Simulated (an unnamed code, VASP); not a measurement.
# Cross-check of Pt (100) between VASP and the unnamed code

Wanted: the spread between two codes on one cell, functional and k mesh. The cell is taken from a series of runs on this material, whose earlier steps may have relaxed, scaled, displaced or heated it; both programs get it as it stands.

Main program and level: unnamed code; plane waves, with VASP 6.6.1 beside it; r2SCAN.

## Step 1: The structure

The cell holds 7 atoms: 7 Pt. Its edges and angles: a = 2.772 Å, b = 2.772 Å, c = 29.760 Å, α = 90.0°, β = 90.0°, γ = 90.0°. Vacuum lies along c.

Structure file:

```xyz
7
Lattice="2.7719 0.0000 0.0000 0.0000 2.7719 0.0000 0.0000 0.0000 29.7600" Properties=species:S:1:pos:R:3
Pt    0.0000    0.0000    9.0000
Pt    1.3859    1.3859   10.9600
Pt    0.0000    0.0000   12.9200
Pt    1.3859    1.3859   14.8800
Pt    0.0000    0.0000   16.8400
Pt    1.3859    1.3859   18.8000
Pt    0.0000    0.0000   20.7600
```

## Step 2: VASP: single point, r2SCAN

With cell and atoms fixed, the geometry can't cause a difference; cores, projectors, grids and the points listed under the comparison can.

Lines of VASP's logs that name or quote its potential files are left out.

File INCAR:

```
SYSTEM = Pt
PREC = Accurate
ENCUT = 440
EDIFF = 1E-06
NELM = 300
ISMEAR = -1
SIGMA = 0.1
LREAL = .FALSE.
ALGO = Normal
METAGGA = R2SCAN
LASPH = .TRUE.
NBANDS = 43
LORBIT = 11
LWAVE = .FALSE.
LCHARG = .FALSE.
ISIF = 2
LDIPOL = .TRUE.
IDIPOL = 3
DIPOL = 0.5 0.5 0.5
LVHAR = .TRUE.
GGA_COMPAT = .FALSE.
NELMDL = -8
LMIXTAU = .TRUE.
KPAR = 2
AMIX = 0.1
BMIX = 1E-04
```

File POSCAR:

```
Pt
1.0
    2.7718585823      0.0000000000      0.0000000000
    0.0000000000      2.7718585823      0.0000000000
    0.0000000000      0.0000000000     29.7600000000
Pt
7
Direct
    0.0000000000      0.0000000000      0.3024193548
    0.5000000000      0.5000000000      0.3682795699
    0.0000000000      0.0000000000      0.4341397849
    0.5000000000      0.5000000000      0.5000000000
    0.0000000000      0.0000000000      0.5658602151
    0.5000000000      0.5000000000      0.6317204301
    0.0000000000      0.0000000000      0.6975806452
```

File KPOINTS:

```
Automatic mesh
0
Gamma
15 15 1
0 0 0
```

PAW data sets: Pt (PBE family, release 64).

Run with:

```bash
> mpirun -np 2 vasp_std
```

Numbers of over 12 decimals in the logs are rounded to 6 here.

Output:

```text
[banner, memory and clock lines left out]
running    2 mpi-ranks, on    1 nodes
 distrk:  each k-point on    1 cores,    2 groups
 distr:  one band on    1 cores,    1 groups

 POSCAR found type information on POSCAR Pt
 POSCAR found :  1 types and       7 ions
|                                                                             |
|               ----> ADVICE to this user running VASP <----                  |
|                                                                             |
|     You enforced a specific xc type in the INCAR file but a different       |
|     [... a line on the potential file left out ...]
|     I HOPE YOU KNOW WHAT YOU ARE DOING!                                     |
|                                                                             |

 LDA part: xc-table for (None), standard interpolation
 POSCAR, INCAR and KPOINTS ok, starting setup
 FFT: planning ... GRIDC
 FFT: planning ... GRID_SOFT
 FFT: planning ... GRID
 WAVECAR not read
 entering main loop
       N       E                     dE             d eps       ncg     rms          rms(c)
DAV:   1     0.107518528238E+03    0.10752E+03   -0.30546E+04  3104   0.127E+03
DAV:   2    -0.357970603011E+03   -0.46549E+03   -0.44179E+03  3794   0.284E+02
DAV:   3    -0.381346767415E+03   -0.23376E+02   -0.22174E+02  3719   0.583E+01
DAV:   4    -0.382294764767E+03   -0.94800E+00   -0.91530E+00  3893   0.109E+01
DAV:   5    -0.382320963097E+03   -0.26198E-01   -0.25316E-01  3682   0.183E+00
DAV:   6    -0.382321888129E+03   -0.92503E-03   -0.92244E-03  4198   0.337E-01
DAV:   7    -0.382321917034E+03   -0.28905E-04   -0.27152E-04  3641   0.524E-02
DAV:   8    -0.382321918169E+03   -0.11352E-05   -0.11344E-05  3405   0.990E-03    0.317E+01
DAV:   9    -0.366529692189E+03    0.15792E+02   -0.36910E+01  3453   0.326E+01    0.407E+01
DAV:  10    -0.367157836390E+03   -0.62814E+00   -0.12431E+00  3506   0.571E+00    0.401E+01
DAV:  11    -0.364592585787E+03    0.25653E+01   -0.26888E+01  3546   0.293E+01    0.289E+01
DAV:  12    -0.359882838592E+03    0.47097E+01   -0.34570E+00  3452   0.858E+00    0.263E+01
DAV:  13    -0.353336713545E+03    0.65461E+01   -0.37514E+00  3308   0.104E+01    0.240E+01
DAV:  14    -0.352927200727E+03    0.40951E+00   -0.64978E+00  3548   0.126E+01    0.286E+01
[...]
DAV:  31    -0.358731642313E+03   -0.31601E-04   -0.10266E-04  3235   0.532E-02    0.233E-01
DAV:  32    -0.358731787489E+03   -0.14518E-03   -0.50378E-05  3220   0.365E-02    0.179E-01
DAV:  33    -0.358731830398E+03   -0.42909E-04   -0.43174E-04  3251   0.114E-01    0.726E-02
DAV:  34    -0.358731848575E+03   -0.18177E-04   -0.33105E-05  3229   0.328E-02    0.418E-02
DAV:  35    -0.358731847421E+03    0.11539E-05   -0.90211E-06  3230   0.178E-02    0.278E-02
DAV:  36    -0.358731845742E+03    0.16793E-05   -0.70560E-06  3139   0.158E-02    0.168E-02
DAV:  37    -0.358731852311E+03   -0.65689E-05   -0.80887E-06  3135   0.178E-02    0.342E-02
DAV:  38    -0.358731852514E+03   -0.20342E-06   -0.11574E-06  1996   0.560E-03
   1 F= -.35873185E+03 E0= -.35854517E+03  d E =-.373356E+00
```

From OUTCAR (step 2):

```text
ion  position               nearest neighbor table
   1  0.000  0.000  0.302-   2 2.77   2 2.77   2 2.77   2 2.77
   2  0.500  0.500  0.368-   3 2.77   3 2.77   3 2.77   3 2.77   1 2.77   1 2.77   1 2.77   1 2.77

  LATTYP: Found a simple tetragonal cell.
 ALAT       =     2.7718585823
 C/A-ratio  =    10.7364784733

 Subroutine GETGRP returns: Found 16 space group operations
 (whereof 16 operations were pure point group operations)

The static configuration has the point symmetry D_4h.

 Found     36 irreducible k-points:

   k-points           NKPTS =     36   k-points in BZ     NKDIM =     36   number of bands    NBANDS=     43

   dimension x,y,z NGX =    20 NGY =   20 NGZ =  210
   dimension x,y,z NGXF=    40 NGYF=   40 NGZF=  420

   ENCUT  =  440.0 eV  32.34 Ry    5.69 a.u.   4.74  4.74 50.90*2*pi/ulx,y,z

   NELECT =      70.0000    total number of electrons

 k-points in reciprocal lattice and weights: Automatic mesh
   0.00000000  0.00000000  0.00000000       0.004
   0.06666667  0.00000000  0.00000000       0.018
   0.13333333  0.00000000  0.00000000       0.018
   0.20000000  0.00000000  0.00000000       0.018
   0.26666667  0.00000000  0.00000000       0.018
   0.33333333  0.00000000  0.00000000       0.018
   0.40000000  0.00000000  0.00000000       0.018
   0.46666667  0.00000000  0.00000000       0.018
   0.06666667  0.06666667  0.00000000       0.018
[...]
0.46666667  0.40000000  0.00000000       0.036
   0.46666667  0.46666667  0.00000000       0.018

 dipolmoment           0.000000      0.000000     -0.000000 electrons x Angstroem

 average (electrostatic) potential at core
       1 -76.7516       2 -77.4598       3 -77.4953       4 -77.4563       5 -77.4953
       6 -77.4598       7 -76.7516

 E-fermi :   1.9571

 k-point     1 :       0.0000    0.0000    0.0000
  band No.  band energies     occupation
    ...
     35       1.6379      1.92101
     36       1.9179      1.19334
     37       1.9179      1.19334
     38       1.9777      0.89726
     39       2.0126      0.72930
     40       2.3573      0.03588
     41       2.3573      0.03588
     42       3.2083      0.00001
     43       4.0004      0.00000

 k-point     2 :       0.0667    0.0000    0.0000
  band No.  band energies     occupation
    ...
     35       1.5762      1.95663
     36       1.6108      1.93921
     37       1.8863      1.33969
     38       1.9194      1.18601
     39       2.0627      0.51608
     40       2.2940      0.06654
     41       2.3616      0.03440
     42       3.7343      0.00000
     43       4.6428      0.00000

 k-point     3 :       0.1333    0.0000    0.0000
  band No.  band energies     occupation
    ...
     34       1.2359      1.99853
     35       1.4931      1.98086
     36       1.6254      1.92997
     37       1.7177      1.83271
     38       1.8683      1.41697
     39       2.1879      0.18083
     40       2.3111      0.05640
     41       3.0489      0.00004
     42       4.6666      0.00000
     43       5.8069      0.00000

  Total       -1.6136873     -1.6136873      1.2470301      0.0000000      0.0000000     -0.0000000
  in kB      -11.3071956    -11.3071956      8.7380080      0.0000000      0.0000000     -0.0000000
  external PRESSURE =      -4.6254611 kB  Pullay stress =       0.0000000 kB

  energy-cutoff  :      440.00
  volume of cell :      228.65
      direct lattice vectors                 reciprocal lattice vectors
     2.771858582  0.000000000  0.000000000     0.360768766  0.000000000  0.000000000
     0.000000000  2.771858582  0.000000000     0.000000000  0.360768766  0.000000000
     0.000000000  0.000000000 29.760000000     0.000000000  0.000000000  0.033602151

 POSITION                                       TOTAL-FORCE (eV/Angst)
 -----------------------------------------------------------------------------------
      0.00000      0.00000      9.00000         0.000000      0.000000      0.113274
      1.38593      1.38593     10.96000         0.000000     -0.000000     -0.291787
      0.00000      0.00000     12.92000         0.000000      0.000000     -0.088017
      1.38593      1.38593     14.88000         0.000000      0.000000      0.000000
      0.00000      0.00000     16.84000         0.000000     -0.000000      0.088017
      1.38593      1.38593     18.80000        -0.000000     -0.000000      0.291787
      0.00000      0.00000     20.76000        -0.000000      0.000000     -0.113274
 -----------------------------------------------------------------------------------
    total drift:                               -0.000000      0.000000     -0.000000

  FREE ENERGIE OF THE ION-ELECTRON SYSTEM (eV)
  ---------------------------------------------------
  free  energy   TOTEN  =      -358.7318525145 eV

  energy  without entropy=     -358.3584967391  energy(sigma->0) =     -358.54517463

 vacuum level on the upper side and lower side of the slab         7.699         7.699

 total charge
# of ion       s       p       d       tot
------------------------------------------
    1        0.624   0.401   8.054   9.078
    2        0.631   0.591   8.044   9.266
    3        0.639   0.603   8.055   9.297
    4        0.639   0.602   8.064   9.304
    5        0.639   0.603   8.055   9.297
    6        0.631   0.591   8.044   9.266
    7        0.624   0.401   8.054   9.078
--------------------------------------------------
tot          4.426   3.791  56.369  64.586

[... 3 further parts left out ...]
```

(Part 1 of 2 ends here.)

[Lines on the potential files, build, host, timing and source positions are cut from VASP's logs without a mark.]

[Logs are printed without paths, hosts, clocks, repeated set-up lines and the standing remarks that a program may print on its own settings, such as how far it seeks lower states.]

[Hosts, paths, dates, database ids (printed as entryN), source tags and the programs' standing remarks are cut or masked in the printed files.]

[VASP runs that did not converge can be left out without a line of their own.]
